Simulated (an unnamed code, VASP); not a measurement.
## Cross-check of As2S3 (arsenic sulfide glass) between VASP and the unnamed code

Wanted: the spread between two codes on one cell, functional and k mesh. Of the first pair: The structure shown is the start of the unnamed-code relaxation below; VASP solves that cell, so the two are compared at the walk's first step.

Program: the unnamed code. Level of theory: plane waves, with VASP 6.6.1 beside it; r2SCAN with rVV10. Results are calculated unless marked as measured.

## (1) The starting structure

The cell holds 50 atoms: 20 As and 30 S. Its edges and angles: a = 11.386 Å, b = 11.420 Å, c = 11.897 Å, α = 90.0°, β = 90.0°, γ = 90.0°. As first built, before any earlier steps moved the atoms or strained the cell (in the runner's words): 50 atoms (20 As, 30 S) placed at random at 3.186 g/cm^3 and pushed apart to contact distance.

## (2) the unnamed code: relaxation, r2SCAN with rVV10

The unnamed code runs on its default PAW (the set named soft_2) files.

The two programs are compared at the cell with which this relaxation starts, whose forces are those of its first step.

File input.yaml:

```yaml
crystal:
  lattice:
    - [11.38583, 0.0, 0.0]
    - [0.0, 11.41995, 0.0]
    - [0.0, 0.0, 11.89682]
  atoms:
    - { symbol: As, position: [0.41998, 0.86704, 0.08452] }
    - { symbol: As, position: [0.91321, 0.16772, 0.50585] }
    - { symbol: As, position: [0.57191, 0.31834, 0.51345] }
    - { symbol: As, position: [0.16237, 0.75181, 0.40905] }
    - { symbol: As, position: [0.27646, 0.43775, 0.40079] }
    - { symbol: As, position: [0.03182, 0.05457, 0.3678] }
    - { symbol: As, position: [0.94179, 0.35171, 0.91361] }
    - { symbol: As, position: [0.22968, 0.48515, 0.98513] }
    - { symbol: As, position: [0.84702, 0.5565, 0.69989] }
    - { symbol: As, position: [0.37471, 0.32297, 0.02794] }
    - { symbol: As, position: [0.79005, 0.80562, 0.48119] }
    - { symbol: As, position: [0.79968, 0.77278, 0.93413] }
    - { symbol: As, position: [0.1376, 0.48051, 0.57395] }
    - { symbol: As, position: [0.06675, 0.8822, 0.76495] }
    - { symbol: As, position: [0.59193, 0.28839, 0.80583] }
    - { symbol: As, position: [0.62739, 0.5057, 0.74188] }
    - { symbol: As, position: [0.30747, 0.76127, 0.57359] }
    - { symbol: As, position: [0.91382, 0.12555, 0.91682] }
    - { symbol: As, position: [0.1844, 0.02102, 0.00076] }
    - { symbol: As, position: [0.6794, 0.91181, 0.2429] }
    - { symbol: S, position: [0.14067, 0.34199, 0.87812] }
    - { symbol: S, position: [0.70252, 0.67346, 0.04665] }
    - { symbol: S, position: [0.24951, 0.5989, 0.67478] }
    - { symbol: S, position: [0.01529, 0.89426, 0.48298] }
    - { symbol: S, position: [0.87646, 0.35379, 0.73231] }
    - { symbol: S, position: [0.0448, 0.08732, 0.77829] }
    - { symbol: S, position: [0.77115, 0.70615, 0.33208] }
    - { symbol: S, position: [0.34106, 0.60578, 0.3495] }
    - { symbol: S, position: [0.54752, 0.01801, 0.04005] }
    - { symbol: S, position: [0.12554, 0.49405, 0.1522] }
    - { symbol: S, position: [0.68963, 0.9693, 0.42954] }
    - { symbol: S, position: [0.11155, 0.18222, 0.49511] }
    - { symbol: S, position: [0.03916, 0.60465, 0.46215] }
    - { symbol: S, position: [0.56577, 0.51181, 0.5604] }
    - { symbol: S, position: [0.93878, 0.62505, 0.84741] }
    - { symbol: S, position: [0.10993, 0.84171, 0.9487] }
    - { symbol: S, position: [0.86312, 0.34043, 0.41336] }
    - { symbol: S, position: [0.0211, 0.10291, 0.08017] }
    - { symbol: S, position: [0.59003, 0.09024, 0.19324] }
    - { symbol: S, position: [0.41657, 0.29365, 0.38971] }
    - { symbol: S, position: [0.66761, 0.78365, 0.76824] }
    - { symbol: S, position: [0.15096, 0.35942, 0.26162] }
    - { symbol: S, position: [0.265, 0.96618, 0.16858] }
    - { symbol: S, position: [0.39876, 0.28372, 0.83661] }
    - { symbol: S, position: [0.2556, 0.90602, 0.69394] }
    - { symbol: S, position: [0.53505, 0.67166, 0.80505] }
    - { symbol: S, position: [0.6546, 0.32283, 0.98527] }
    - { symbol: S, position: [0.53479, 0.44318, 0.04338] }
    - { symbol: S, position: [0.503, 0.80887, 0.24599] }
    - { symbol: S, position: [0.69346, 0.31749, 0.35829] }
kpoints:
  mp_grid: { grid: [1, 1, 1] }
hamiltonian:
  xc: r2scan
  dispersion: rvv10
scf:
  occupations: { method: fermi_dirac, width: 0.05 }
output:
  forces: true
  stress: true
relax:
  f_tol: 0.04
  max_steps: 60
  cell: { stress_tol: 0.1, fix: [alpha, beta, gamma] }
```

The run is started by

```sh
> dft run input.yaml --threads 4 --pin off --max-ram 15360MiB --backend cpu --events-out ev --progress --plain --runs-dir out
```

Numbers of over 12 decimals in the logs are rounded to 6 here.

The log of the run:

```text
The last accepted step is kept in <dir> (removed where the run ends without a failure and the disk answers)
Engine: dft, aarch64-unknown-linux-gnu
Pseudopotentials: kind: paw
Pseudopotential: As, paw, valence charge 15, recommended cutoff 500 eV (meta_gga), As.paw
Pseudopotential: S, paw, valence charge 6, recommended cutoff 500 eV (meta_gga), S.paw
Functional definition: r2SCAN+rVV10
  parameter k0 = 0.174
  parameter k1 = 0.065
  parameter a1 = 4.9479
  exchange = r2scan_x(k0 = k0, k1 = k1, a1 = a1)
  correlation = r2scan_c + rvv10(11.95, 0.0093)
Crystal: 50 atoms, lattice volume = 1546.891 Å³
Basis set: ecut = 500 eV, 39275 PW (Γ), exchange–correlation on 384×384×400 points (64 copies of the dense FFT grid, shifted against one another)
Bands: 290, of which v1, the nominal top of the filled ones, is band 240 counted from 1 (239 counted from 0)
Symmetry: 1 space group operations
Space group: P1 (ITA 1), of the structure as read, at distance tolerance 1.2e-4 Å
k-points: 1
Non-local potential: As, projectors of the file, l = 0: 2, l = 1: 2, l = 2: 3, l = 3: 1
Non-local potential: S, projectors of the file, l = 0: 2, l = 1: 2, l = 2: 2
PAW form: soft (Blöchl's): semilocal exchange-correlation on the pseudo side does not see the compensation charge
rVV10 density: all electrons in the spheres
PAW frozen core: As, regenerated for the run's functional (the file was generated under x = pbe(κ = 0.804, μ = 0.219515), c = pbe(β = 0.066725))
PAW frozen core: S, regenerated for the run's functional (the file was generated under x = pbe(κ = 0.804, μ = 0.219515), c = pbe(β = 0.066725))
PAW one-centre angular grid: As, 590 points (default); XC on 160 Gauss nodes
PAW one-centre angular grid: S, 302 points (default); XC on 160 Gauss nodes
Initial density: superposition of atomic densities (neutral atoms: chi_scale 0, normalization atom), corrected by the library's trained network
Initial wavefunctions: pseudopotential atomic-orbital guess
Functional: x = r2scan, c = r2scan + rvv10(b = 11.95, C = 0.0093); τ floored in thin density (d = 2e-4 eV/Å³)
SCF iter   1: F=—  HF=-124424.393615 eV  |F-HF|=—  |Δ(HF+E_count)|=         —  Δρ=5.42e-3  dr2=8.31e-1  dr2_τ=3.62e-1  ethr=1.77e-3  ⟨swp⟩=6.0  Hψ=1105  notcnv=0  defer=1
preconditioner: auto → Resta (q_TF=auto, 2.245 Å⁻¹)  ε∞=3.9  [insulator: Δε(μ)=1.396 eV  Ē_g=9.341 eV  σ=0.050 eV  W_gap=1.00  n_scr=272 (ndim 8)  ℏωp=15.8 eV  f_vac=0.204  D(μ)=0.00/eV (n_scr^D=0)  ε∞_Penn≈3.9]
SCF iter   2: F=—  HF=-124424.439004 eV  |F-HF|=—  |Δ(HF+E_count)|=   4.54e-2  Δρ=2.76e-3  dr2=1.77e-1  dr2_τ=3.94e-3  ethr=1.73e-4  ⟨swp⟩=2.0  Hψ=484  notcnv=0  defer=43
SCF iter   3: F=—  HF=-124424.398560 eV  |F-HF|=—  |Δ(HF+E_count)|=   4.04e-2  Δρ=1.01e-3  dr2=2.35e-2  dr2_τ=4.04e-4  ethr=3.69e-5  ⟨swp⟩=2.0  Hψ=354  notcnv=0  defer=31
automatic band count: iteration 3 solves 278 bands in place of 290: the levels show a gap, and the empty bands left out lie too high to hold charge; the band table lists the bands solved (type scf.n_extra_bands for more)
SCF iter   4: F=—  HF=-124424.395524 eV  |F-HF|=—  |Δ(HF+E_count)|=   3.04e-3  Δρ=3.06e-4  dr2=2.87e-3  dr2_τ=7.90e-5  ethr=4.90e-6  ⟨swp⟩=2.0  Hψ=477  notcnv=0  defer=31
SCF iter   5: F=—  HF=-124424.396074 eV  |F-HF|=—  |Δ(HF+E_count)|=   5.49e-4  Δρ=1.40e-4  dr2=7.15e-4  dr2_τ=2.31e-5  ethr=5.99e-7  ⟨swp⟩=2.0  Hψ=366  notcnv=0  defer=31
SCF iter   6: F=—  HF=-124424.396279 eV  |F-HF|=—  |Δ(HF+E_count)|=   2.05e-4  Δρ=6.07e-5  dr2=1.81e-4  dr2_τ=5.25e-6  ethr=1.49e-7  ⟨swp⟩=2.0  Hψ=370  notcnv=0  defer=31
SCF iter   7: F=—  HF=-124424.396278 eV  |F-HF|=—  |Δ(HF+E_count)|=   1.39e-6  Δρ=2.16e-5  dr2=1.56e-5  dr2_τ=4.66e-7  ethr=3.77e-8  ⟨swp⟩=2.0  Hψ=446  notcnv=0  defer=31
SCF iter   8: F=—  HF=-124424.397226 eV  |F-HF|=—  |Δ(HF+E_count)|=   9.48e-4  Δρ=8.12e-6  dr2=2.83e-6  dr2_τ=1.08e-7  ethr=3.25e-9  ⟨swp⟩=2.0  Hψ=446  notcnv=0  defer=31
SCF iter   9: F=—  HF=-124424.397227 eV  |F-HF|=—  |Δ(HF+E_count)|=   1.69e-6  Δρ=3.36e-6  dr2=4.86e-7  dr2_τ=1.44e-8  ethr=5.89e-10  ⟨swp⟩=2.0  Hψ=482  notcnv=0  defer=31
SCF iter  10: F=-124424.397228 eV  HF=-124424.397228 eV  |F-HF|=2.33e-8  |Δ(HF+E_count)|=   3.50e-7  Δρ=1.46e-6  dr2=9.77e-8  dr2_τ=3.38e-9  ethr=2.08e-11  ⟨swp⟩=4.0  Hψ=877  notcnv=0
SCF 1 converged in 10 iterations: F = -124424.397228 eV  dr2 = 9.77e-8
  greatest PAW one-centre occupation: 0.999 electrons in one spin orbital (limit 2), on the As atom at site 19 (counted from 0), in its partial waves of l = 2
relax step   1: F+E_penalty+E_count = -124424.39722784 eV  Δ(F+E_penalty+E_count) = +0.000e0 eV  max|allowed force component| = 4.464e-1 eV/Å  Δτ_max = 0.0000 Å  P = -1.854 GPa  Ω = 1546.891 Å³  fix = [alpha, beta, gamma]  reactions: alpha +0.162, beta +0.067, gamma -0.233 GPa/rad  (10 SCF iters, dr2 threshold 1.00e-7 eV, accepted)
Crystal: 50 atoms, lattice volume = 1344.995 Å³
[...]
SCF converged after 5 iterations
Free energy (F): -124425.237920 eV
Harris-Foulkes:  -124425.237920 eV  (|F-HF|=3.78e-10)
Internal energy: -124425.237908 eV  (E = F + TS)
E sigma→0 (E₀):  -124425.237914 eV
Entropy (-TS):   -0.000012 eV (-0.000 meV/atom)
Fermi energy:    4.729010 eV
--- Per-component energies (eV) ---
  E_band       = -7119.612952
  E_kinetic    = 5195.678241
  E_local      = -58200.601717  (includes V_loc(G=0)·N_el)
  E_nonlocal   = -12533.914212
  E_hartree    = 29203.663421
  E_xc         = -4158.746300
  E_vxc        = -4476.916418  (∫ρ·V_xc dr)
  E_paw        = -55231.212209  (= ΣΔE_a)
  E_vpaw       = 4259.445944  (= ΣTr[D̂ρ^β])
  E_aug_tail   = -0.000055  (compensation charges beyond the density's cutoff)
  E_vtau       = 229.371067  (kinetic-family band-sum trace: ∫τ·v_τ [+ j·A + Jᵃ·Aᵃ] dr)
  E_ewald      = -28667.663921
  E_core_change = -32.441158  (= ΣΔE_core)
  E_smearing   = -0.000012  (= −TS)
  E_closure    = 0.000000  (closes the sum)
  Σ components = -124425.237920   (vs F -124425.237920, Δ=0.00e0)
--- Forces (eV/Å), atoms counted from 1 ---
  atom   1  As     0.01625282     0.00874615    -0.01487697
  atom   2  As     0.00551328     0.00658747    -0.00531460
  atom   3  As    -0.01714268    -0.00739652     0.00123270
  atom   4  As    -0.01851033     0.01892184     0.00508902
  atom   5  As     0.00380930    -0.00897338     0.00120116
  atom   6  As     0.01326420     0.03700259     0.01780728
  atom   7  As     0.01910143    -0.01245145     0.00216134
  atom   8  As     0.00549508     0.00878422    -0.00851851
  atom   9  As    -0.00013752    -0.01185318    -0.00820415
  atom  10  As    -0.00028662    -0.00797936    -0.00934478
  atom  11  As    -0.00360947    -0.00337326    -0.03651471
  atom  12  As    -0.00684926     0.01521043     0.01371284
  atom  13  As    -0.00066989     0.00705749    -0.00862241
  atom  14  As    -0.00766989    -0.00578655     0.00745097
  atom  15  As    -0.03751754    -0.02767326     0.02214318
  atom  16  As    -0.00320818     0.03357398    -0.03071517
  atom  17  As    -0.00848530     0.03596547     0.01191453
  atom  18  As    -0.00421104     0.01345152    -0.00399760
  atom  19  As    -0.00245512    -0.01399039     0.02370225
  atom  20  As    -0.00188571    -0.02078588     0.01514928
  atom  21  S     -0.01678572    -0.01098602    -0.00192756
  atom  22  S      0.00956485     0.01042124    -0.01277437
  atom  23  S     -0.00821792    -0.02433529     0.00400536
  atom  24  S     -0.00146193    -0.02299298    -0.00240192
[...]
atom  43  S     -0.00532412     0.00776332    -0.01645650
  atom  44  S     -0.00507023    -0.01241931    -0.00833050
  atom  45  S      0.00944772    -0.01108125    -0.00673335
  atom  46  S      0.01058318     0.00257256     0.00985484
  atom  47  S     -0.01258194     0.01044636     0.02292742
  atom  48  S      0.02133535     0.00380895    -0.00458980
  atom  49  S      0.00863168     0.00976210     0.00302240
  atom  50  S      0.01199902     0.00544989     0.00633254
  max |Σ_I F_I| component: 1.14e-5 eV/Å
--- Stress (GPa, compression-positive) ---
       -0.030473       0.316195       0.033465
        0.316195      -0.002989      -0.245449
        0.033465      -0.245449      -0.035119
  P = ⅓ Tr σ = -0.0229 GPa (-0.229 kbar)
--- Relaxed structure (12 steps of the walk, 11 accepted, 1 SCFs on fresh bases) ---
  F+E_penalty+E_count = -124425.23792005 eV   max|allowed force component| = 3.752e-2 eV/Å   (the final SCF, on the basis selected at the relaxed cell)
  cell:  # Å, volume = 1353.1984 Å³
    - [11.047013, 0, 0]
    - [0, 10.861642, 0]
    - [0, 0, 11.277716]
  atoms:
    - { symbol: As, position: [0.418742, 0.855047, 0.076974] }
    - { symbol: As, position: [0.912416, 0.174881, 0.495365] }
    - { symbol: As, position: [0.575506, 0.306147, 0.510538] }
    - { symbol: As, position: [0.176277, 0.747193, 0.395941] }
    - { symbol: As, position: [0.276226, 0.421837, 0.407162] }
    - { symbol: As, position: [0.049994, 0.066610, 0.359030] }
    - { symbol: As, position: [0.923880, 0.355858, 0.916122] }
    - { symbol: As, position: [0.212512, 0.494799, 0.995089] }
    - { symbol: As, position: [0.836067, 0.559636, 0.685013] }
    - { symbol: As, position: [0.359327, 0.327818, 0.046711] }
    - { symbol: As, position: [0.799790, 0.805208, 0.493407] }
    - { symbol: As, position: [0.812601, 0.773317, 0.938974] }
    - { symbol: As, position: [0.148310, 0.481272, 0.592679] }
    - { symbol: As, position: [0.079587, 0.882535, 0.749645] }
    - { symbol: As, position: [0.584735, 0.285225, 0.822392] }
    - { symbol: As, position: [0.619472, 0.509213, 0.750840] }
    - { symbol: As, position: [0.327180, 0.770313, 0.565305] }
    - { symbol: As, position: [0.894275, 0.118930, 0.916744] }
    - { symbol: As, position: [0.181898, 0.033149, 0.000420564] }
    - { symbol: As, position: [0.692099, 0.899489, 0.237362] }
    - { symbol: S, position: [0.125882, 0.346694, 0.879773] }
    - { symbol: S, position: [0.721219, 0.652293, 0.047290] }
    - { symbol: S, position: [0.261407, 0.614929, 0.687292] }
    - { symbol: S, position: [0.024628, 0.896120, 0.471338] }
    - { symbol: S, position: [0.863354, 0.350299, 0.724001] }
    - { symbol: S, position: [0.030553, 0.090783, 0.770597] }
    - { symbol: S, position: [0.771225, 0.688126, 0.347575] }
    - { symbol: S, position: [0.351001, 0.586299, 0.336616] }
    - { symbol: S, position: [0.559479, -0.000833228, 0.016670] }
    - { symbol: S, position: [0.099120, 0.494752, 0.164681] }
    - { symbol: S, position: [0.697122, 0.971957, 0.428079] }
    - { symbol: S, position: [0.115769, 0.189234, 0.509630] }
    - { symbol: S, position: [0.047961, 0.602003, 0.466225] }
    - { symbol: S, position: [0.546117, 0.505165, 0.564289] }
    - { symbol: S, position: [0.947083, 0.630348, 0.829423] }
    - { symbol: S, position: [0.129230, 0.840500, 0.941575] }
    - { symbol: S, position: [0.863266, 0.358150, 0.403286] }
    - { symbol: S, position: [0.00308898, 0.090047, 0.086037] }
    - { symbol: S, position: [0.606644, 0.083581, 0.171964] }
    - { symbol: S, position: [0.411726, 0.266357, 0.390452] }
    - { symbol: S, position: [0.669226, 0.800780, 0.771661] }
    - { symbol: S, position: [0.134282, 0.349258, 0.271249] }
    - { symbol: S, position: [0.277855, 0.977266, 0.170453] }
    - { symbol: S, position: [0.386660, 0.283561, 0.846408] }
    - { symbol: S, position: [0.269932, 0.930502, 0.677316] }
    - { symbol: S, position: [0.530669, 0.688465, 0.811449] }
    - { symbol: S, position: [0.643540, 0.330889, 1.008198] }
    - { symbol: S, position: [0.517383, 0.458511, 0.060106] }
    - { symbol: S, position: [0.509636, 0.797166, 0.243653] }
    - { symbol: S, position: [0.690480, 0.325428, 0.344751] }
```

Run time: 25 min. Hardware: 4 threads of Arm Neoverse V1, shared host; peak memory 5 GiB.

[end of part 1 of 2]

[Lines on the potential files, build, host, timing and source positions are cut from VASP's logs without a mark.]

[Logs are printed without paths, hosts, clocks, repeated set-up lines and the standing remarks that a program may print on its own settings, such as how far it seeks lower states.]

[Hosts, paths, dates, database ids (printed as entryN), source tags and the programs' standing remarks are cut or masked in the printed files.]

[VASP runs that did not converge can be left out without a line of their own.]
